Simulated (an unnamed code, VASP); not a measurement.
## TbMo: VASP beside the unnamed code

Contents of INCAR:

```
SYSTEM = TbMo
PREC = Accurate
ENCUT = 520
EDIFF = 1E-6
ISMEAR = 0
SIGMA = 0.1
LREAL = .FALSE.
LASPH = .TRUE.
NELM = 150
ALGO = Normal
ISIF = 2
LWAVE = .FALSE.
LCHARG = .TRUE.
ISPIN = 2
MAGMOM = 0 1
LORBIT = 11
LMAXMIX = 6
GGA = PE
LELF = .TRUE.
LVHAR = .TRUE.
NBANDS = 28
```

The input KPOINTS:

```
regular mesh
0
G
  6 6 4
  0 0 0
```

The input POSCAR:

```
TbMo
1.0
    2.9542720038      0.0000000000      0.0000000000
    0.0000000000      2.9542720038      0.0000000000
    0.0000000000      0.0000000000      4.8779117476
Tb Mo
1 1
Direct
    0.0000000000      0.0000000000      0.5000000000
    0.5000000000      0.5000000000      0.0000000000
```

Input for the unnamed code:

```yaml
crystal:
  lattice:
    - [2.9542720038, 0.0, 0.0]
    - [0.0, 2.9542720038, 0.0]
    - [0.0, 0.0, 4.8779117476]
  atoms:
    - { symbol: Tb, position: [0.0, 0.0, 0.5] }
    - { symbol: Mo, position: [0.5, 0.5, 0.0], spin: 1.0 }
basis:
  ecutwfc: 690
kpoints:
  mp_grid: { grid: [6, 6, 4] }
hamiltonian:
  xc: pbe
  pseudopotentials:
    kind: paw
    paw: { Tb: "pseudopotentials/pbe/nc/lanthanide_3plus/Tb.nc.paw" }
scf:
  occupations: { method: gaussian, width: 0.1 }
  lower_state_search: "off"
output:
  forces: true
  stress: true
  eigenvalues: true
  populations: true
magnetization:
  spin_polarized: true
```

Alike in both runs: task single point; functional PBE; k mesh 6 × 6 × 4; occupations gaussian, width 0.1 eV; collinear spin.

```csv
,VASP,unnamed code
version,VASP 6.6.1,unnamed code
potentials or method,"VASP PAW PBE potentials, release 64 (Tb, Mo_sv)","scalar-relativistic, plane waves, PAW"
plane-wave cutoff (eV),520,690
valence electrons in the cell,33,25
```

The unnamed code gave:

```
gap on the k mesh at the Fermi level (eV)                     : none
pressure (GPa)                                                : 0.0
largest component of the traceless stress (GPa)               : 0.12
net moment per atom (μB)                                      : 0.00
size of the moment on the site where the two differ most (μB) : 0.00
```

Problem. Which values does VASP return?

Solution. gap on the k mesh at the Fermi level (eV): none; pressure (GPa): -2.5; largest component of the traceless stress (GPa): 2.87; net moment per atom (μB): 0.10; size of the moment on the site where the two differ most (μB): 0.17.

Site moments also hang on the region over which each program counts them. A gap of «none» marks a metal or a gap that the smearing closes. The two sets of potentials don't hold the same shells in valence. The unnamed code warned: «seeded_moment_not_kept».

Caveats: the magnetic or orbital state may not be the lowest; spin-orbit coupling is left out, which moves the levels of the heavy elements; without U or exact exchange the f levels are misplaced, which can close gaps and shift moments and volumes. The state reached can hang on the start; a lower one may exist.

Time and hardware:

|  | VASP | unnamed code |
| --- | --- | --- |
| wall time | not given | 17 s |
| run on | 1 core | 1 thread |
| processor | Intel Xeon Platinum 8559C (Emerald Rapids) | Intel Xeon at 2.5 GHz (Skylake/Cascade Lake) |
| launch command | `mpirun -np 1 vasp_std > vasp.out` | `dft run input.yaml --threads 1 --pin off --max-ram 2560MiB --backend cpu --events-out ev --progress --plain --runs-dir out` |

Each time is that of a single run on a host shared with other jobs, which can slow it. A run may also have computed things that aren't shown. The unnamed code was a development build. These times show the scale of the cost.
